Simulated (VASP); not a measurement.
Level of theory: PBE GGA, VASP's PBE PAW potentials (set 64) (plane waves; VASP).

A VASP calculation is set up with these files.

File KPOINTS:
```
Automatic mesh
0
Gamma
13 13 13
0 0 0
```

**INCAR**
```
GGA  =  PE
ENCUT  =  520   ! plane-wave cut-off (eV)
LASPH  =  .TRUE.
ALGO  =  Normal   ! blocked Davidson
LWAVE  =  .FALSE.
NELM  =  100
LMAXMIX  =  4
LREAL  =  .FALSE.   ! projection in real space or not
ISIF  =  2
PREC  =  Accurate
SYSTEM  =  NbN
ISMEAR  =  1   ! Methfessel-Paxton
SIGMA  =  0.1
LCHARG  =  .FALSE.
EDIFF  =  1E-6   ! SCF stop (eV)
```

**POSCAR**
```
NbN
3.0891260
  0.0000000000   0.7148675710   0.6992599201
  0.6959797043   0.0000000000   0.6992599201
  0.6959797043   0.7148675710   0.0000000000
Nb N
1 1
direct
  0.0000000000   0.0000000000   0.0000000000
  0.4877560000   0.5122440000   0.5122440000
```

POTCAR, in this order: Nb_sv N (PBE.64 set). Program: vasp_std.

Output

### OSZICAR
```
       N       E                     dE             d eps       ncg     rms          rms(c)
DAV:   1     0.171577701311E+03    0.17158E+03   -0.10530E+04  8934   0.147E+03
DAV:   2    -0.134230974805E+02   -0.18500E+03   -0.17878E+03 10214   0.506E+02
DAV:   3    -0.233275749064E+02   -0.99045E+01   -0.94864E+01 12672   0.992E+01
DAV:   4    -0.238722028358E+02   -0.54463E+00   -0.54164E+00 13097   0.234E+01
DAV:   5    -0.238955793197E+02   -0.23376E-01   -0.23129E-01 13518   0.369E+00    0.133E+01
DAV:   6    -0.205746773018E+02    0.33209E+01   -0.15202E+01 14560   0.388E+01    0.465E+00
DAV:   7    -0.204635288928E+02    0.11115E+00   -0.73164E-01 12502   0.976E+00    0.292E+00
DAV:   8    -0.204548941507E+02    0.86347E-02   -0.16474E-01 12278   0.441E+00    0.893E-01
DAV:   9    -0.204509997546E+02    0.38944E-02   -0.35044E-02 12484   0.185E+00    0.446E-01
DAV:  10    -0.204512299523E+02   -0.23020E-03   -0.22218E-03 12479   0.631E-01    0.168E-01
DAV:  11    -0.204511249103E+02    0.10504E-03   -0.65191E-04 11563   0.261E-01    0.361E-02
DAV:  12    -0.204511240998E+02    0.81044E-06   -0.30103E-05 12166   0.718E-02    0.829E-03
DAV:  13    -0.204511242291E+02   -0.12926E-06   -0.11031E-06  8161   0.154E-02
   1 F= -.20451124E+02 E0= -.20451005E+02  d E =-.356366E-03
```

File OUTCAR:
```
------------------------ aborting loop because EDIFF is reached ----------------------------------------
  FORCE on cell =-STRESS in cart. coord.  units (eV):
  Direction    XX          YY          ZZ          XY          YZ          ZX
  --------------------------------------------------------------------------------------
  Total        3.4451859      0.7397811      2.7951673      0.0000000      0.0000000      0.0000000
  in kB      269.1073566     57.7851341    218.3336738      0.0000000      0.0000000      0.0000000
  external PRESSURE =     181.7420548 kB  Pullay stress =       0.0000000 kB
  volume of cell :       20.51
      direct lattice vectors                 reciprocal lattice vectors
     0.000000000  2.208316000  2.160102000    -0.232561493  0.226416871  0.231470551
     2.149969000  0.000000000  2.160102000     0.232561493 -0.226416871  0.231470551
     2.149969000  2.208316000  0.000000000     0.232561493  0.226416871 -0.231470551
  FREE ENERGIE OF THE ION-ELECTRON SYSTEM (eV)
  ---------------------------------------------------
  free  energy   TOTEN  =       -20.4511242291 eV

  energy  without entropy=      -20.4507678633  energy(sigma->0) =      -20.45100544
```
(Selected blocks of OUTCAR.)

File OUTCAR:
```
 val. band max:       14.5538835096   @ k =  -0.2308   0.0000   0.1538

 cond. band min:      14.5574361368   @ k =   0.3077   0.1538   0.0769


 Fermi energy:        14.5560892479

 k-point     1 :       0.0000    0.0000    0.0000
  band No.  band energies     occupation
      1     -41.8497      2.00000
      2     -17.4707      2.00000
      3     -17.4672      2.00000
      4     -17.4636      2.00000
      5      -3.3002      2.00000
      6      10.9340      2.00000
      7      11.0023      2.00000
      8      11.0774      2.00000
      9      12.3909      2.00000
     10      12.5706      2.00000
     11      12.6092      2.00000
     12      14.2194      2.00002
     13      14.6365      0.01781

 k-point     2 :       0.0769   -0.0000   -0.0000
  band No.  band energies     occupation
      1     -41.8408      2.00000
      2     -17.5425      2.00000
      3     -17.4751      2.00000
      4     -17.4707      2.00000
      5      -3.1611      2.00000
      6      10.2524      2.00000
      7      10.4694      2.00000
      8      10.6733      2.00000
      9      12.5834      2.00000
     10      12.7319      2.00000
     11      12.9102      2.00000
     12      14.8374     -0.00051
     13      15.2584     -0.00000

 k-point     3 :       0.1538    0.0000    0.0000
  band No.  band energies     occupation
      1     -41.8160      2.00000
      2     -17.7453      2.00000
      3     -17.4943      2.00000
      4     -17.4844      2.00000
      5      -2.7721      2.00000
      6       9.0792      2.00000
      7       9.5543      2.00000
      8       9.7010      2.00000
      9      13.0744      2.00000
     10      13.1765      2.00000
     11      13.3652      2.00000
     12      16.1538     -0.00000
     13      16.6040      0.00000

 k-point     4 :       0.2308   -0.0000    0.0000
  band No.  band energies     occupation
      1     -41.7808      2.00000
      2     -18.0200      2.00000
      3     -17.5220      2.00000
...
```

The compound is NbN in the rock salt structure, the cubic δ form, which competes with hexagonal ones. The cell was not relaxed at this level, atoms are displaced from their ideal sites.
